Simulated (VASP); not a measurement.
## Sb2TeO2: relaxation of cell and atoms with PBE

The system is Sb2TeO2.

```
CELL_PARAMETERS angstrom
3.86556 -0.03103 0.01116
-0.09968 12.46261 -0.01994
0.01115 -0.00620 3.98686
ATOMIC_POSITIONS crystal
Sb 0.56114 0.15080 0.45528
Sb 0.03213 0.33779 0.96928
Sb 0.95224 0.64755 0.03673
Sb 0.46179 0.85869 0.46472
Te 0.99088 0.99761 0.96699
Te 0.46478 0.48986 0.52079
O 0.00241 0.24810 0.48229
O 0.50733 0.24562 0.97851
O 0.49138 0.75150 0.99465
O 0.00427 0.75239 0.54032
```

The cell was built by a generator and needn't be a form met in nature.

- Program: VASP 6.6.1
- Task: relaxation of cell and atoms
- Functional: PBE
- Potentials or basis: VASP PAW PBE potentials, release 64 (Sb, Te, O)
- Cutoff: 520 eV
- k mesh: 6 × 2 × 6
- Occupations: gaussian, width 0.15 eV
- Spin: no spin polarisation
- Further INCAR settings: PREC = Normal; LREAL = Auto; ALGO = Fast; EDIFF = 1e-05; ISYM = 0; IBRION = 2; EDIFFG = -0.03; NSW = 110; ISIF = 3

* Relaxed volume: 20.67 Å³/atom
* Relaxed cell: a = 4.072 Å, b = 12.444 Å, c = 4.086 Å, α = 88.59°, β = 92.19°, γ = 88.46°
* Space group after relaxing (to 0.05 Å): P1 (No. 1)
* Energy gained by relaxing: 61.8 meV/atom
* Ionic steps: 98
* Pressure after relaxing: 0.0 GPa
* Largest force after relaxing: 0.026 eV/Å
* Band gap on the k mesh: 0.44 eV, indirect (least direct gap 1.02 eV)

Forces on the atoms (eV/Å):
```
Sb   0.009 -0.003 -0.009
Sb   0.011  0.015  0.012
Sb   0.005  0.006  0.011
Sb  -0.014 -0.015 -0.015
Te  -0.002 -0.007 -0.002
Te   0.002 -0.004  0.004
O   -0.009 -0.013 -0.017
O    0.008 -0.002  0.011
O   -0.014  0.007  0.008
O    0.003  0.016 -0.001
```

Stress tensor (GPa, compression positive):
```
-0.03  0.00  0.05
 0.00  0.00  0.03
 0.05  0.03 -0.03
```

Step by step:
```tsv
step	energy change (eV)	largest force (eV/Å)	pressure (GPa)	volume (Å³)
1	0.0000	1.6338	-0.59	192.05
4	-0.4088	0.4144	-1.34	195.27
7	-0.4647	0.2808	0.22	192.88
10	-0.4984	0.1442	0.66	192.25
13	-0.5066	0.1597	0.11	193.49
16	-0.5148	0.0975	0.07	194.10
19	-0.5179	0.1293	0.29	194.03
22	-0.5236	0.1712	0.06	195.44
25	-0.5383	0.2508	-0.61	199.94
28	-0.5478	0.1731	-0.06	198.66
31	-0.5530	0.1306	0.17	198.94
34	-0.5771	0.1345	-0.16	201.54
37	-0.5861	0.1064	0.33	201.00
40	-0.5909	0.1237	0.02	201.62
43	-0.5963	0.0730	0.20	201.47
46	-0.5988	0.0474	0.06	201.76
49	-0.5996	0.0407	-0.04	202.07
52	-0.5998	0.0651	-0.09	202.23
55	-0.6010	0.0365	0.07	202.37
58	-0.6019	0.0512	-0.07	203.21
61	-0.6030	0.1233	0.28	203.62
64	-0.6047	0.1036	0.15	204.52
67	-0.6056	0.0641	-0.15	205.28
70	-0.6062	0.1404	0.03	206.14
73	-0.6089	0.0718	0.15	205.50
76	-0.6101	0.0901	-0.13	206.15
79	-0.6112	0.0961	0.03	206.09
82	-0.6130	0.0690	0.12	205.89
85	-0.6142	0.0497	-0.08	206.43
88	-0.6158	0.0741	0.13	206.41
91	-0.6163	0.0562	-0.11	206.76
94	-0.6176	0.0368	0.03	206.58
97	-0.6178	0.0396	-0.06	206.77
98	-0.6179	0.0255	-0.02	206.73
```

Final structure:
```yaml
crystal:
  lattice:
    - [4.07049, 0.05315, -0.07672]
    - [0.17508, 12.44162, 0.15816]
    - [-0.07959, 0.04965, 4.08491]
  atoms:
    - { symbol: Sb, position: [0.58169, 0.15485, 0.41727] }
    - { symbol: Sb, position: [0.07129, 0.34367, 0.90130] }
    - { symbol: Sb, position: [0.04030, 0.65140, 0.07767] }
    - { symbol: Sb, position: [0.41138, 0.84695, 0.44810] }
    - { symbol: Te, position: [0.97059, 0.99636, 0.03185] }
    - { symbol: Te, position: [0.45823, 0.49628, 0.50825] }
    - { symbol: O, position: [0.99355, 0.24784, 0.49454] }
    - { symbol: O, position: [0.49287, 0.24747, 0.99212] }
    - { symbol: O, position: [0.44915, 0.74769, 0.04528] }
    - { symbol: O, position: [0.99930, 0.74741, 0.49318] }
```

Levels at points of the mesh, in eV from the valence-band top:
| k point | band 24 | band 25 | band 26 | band 27 | band 28 | band 29 | band 30 | band 31 | band 32 | band 33 |
| --- | --- | --- | --- | --- | --- | --- | --- | --- | --- | --- |
| (0.00, 0.00, 0.00) | -1.39 | -1.17 | -1.08 | -0.43 | -0.41 | 0.61 | 1.35 | 1.96 | 2.32 | 2.57 |
| (0.50, 0.00, 0.00) | -1.41 | -0.53 | -0.37 | -0.19 | 0.00 | 1.94 | 2.21 | 2.34 | 2.61 | 3.02 |
| (0.00, 0.50, 0.00) | -1.50 | -1.12 | -1.07 | -0.52 | -0.48 | 0.98 | 1.00 | 2.34 | 2.46 | 2.87 |
| (0.50, 0.50, 0.00) | -1.40 | -0.54 | -0.35 | -0.19 | 0.00 | 1.93 | 2.12 | 2.54 | 2.69 | 3.03 |
| (0.00, 0.00, 0.50) | -1.41 | -0.51 | -0.37 | -0.16 | -0.01 | 1.95 | 2.21 | 2.38 | 2.65 | 2.98 |
| (0.50, 0.00, 0.50) | -2.28 | -2.00 | -1.96 | -1.29 | -0.98 | 0.44 | 0.87 | 2.52 | 2.60 | 2.81 |
| (0.00, 0.50, 0.50) | -1.38 | -0.53 | -0.34 | -0.16 | -0.01 | 1.95 | 2.13 | 2.55 | 2.73 | 3.01 |
| (0.50, 0.50, 0.50) | -2.27 | -2.25 | -1.86 | -1.36 | -1.23 | 1.24 | 1.40 | 1.54 | 1.65 | 3.07 |

It took 26 min on 2 MPI ranks on Intel(R) Xeon(R) Platinum 8488C (Sapphire Rapids), on a shared host, peak memory 0.31 GiB a rank.

Caveat: spin-orbit coupling is left out, which moves the levels of the heavy elements. PBE gaps usually lie below the measured ones, often by a third to a half.
